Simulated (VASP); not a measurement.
A cell of ZrS2 (1T layered) near equilibrium:

```xyz
3
Lattice="1.8413 -3.1893 0.0000 1.8413 3.1893 0.0000 0.0000 0.0000 6.5466" Properties=species:S:1:pos:R:3 pbc="T T T"
Zr     0.0000     0.0000     0.0000
S      1.8413     1.0631     1.4507
S      1.8413    -1.0631     5.0959
```

The numbers are results of PBE GGA, VASP's PBE PAW potentials (set 64) (plane waves; VASP), not measurements.

Without a dispersion term in the relaxation, distances and binding between the weakly bound layers, chains or molecules are unreliable, and so is what depends on them.

```json
[
 {"run": "as it is", "ΔE (meV/atom)": "0.0", "σxx": "0.03", "σyy": "0.03", "σzz": "-0.01", "largest shear component, with its sign (GPa)": "0.00", "largest force (eV/Å)": "0.011"},
 {"run": "after one change", "ΔE (meV/atom)": "0.4", "σxx": "0.82", "σyy": "0.28", "σzz": "0.28", "largest shear component, with its sign (GPa)": "0.10", "largest force (eV/Å)": "0.040"}
]
```
Stress is in GPa, positive when the cell is compressed.

Question: Which change was made?
A. atom 2 (S) moved by 0.150 Å along y
B. uniaxial strain of -0.5 % along x
C. shear strain γ_yz = +1.5 %
D. atom 2 (S) moved by -0.050 Å along x

Answer: B, uniaxial strain of -0.5 % along x

The compound is ZrS2 in the 1T layered structure.
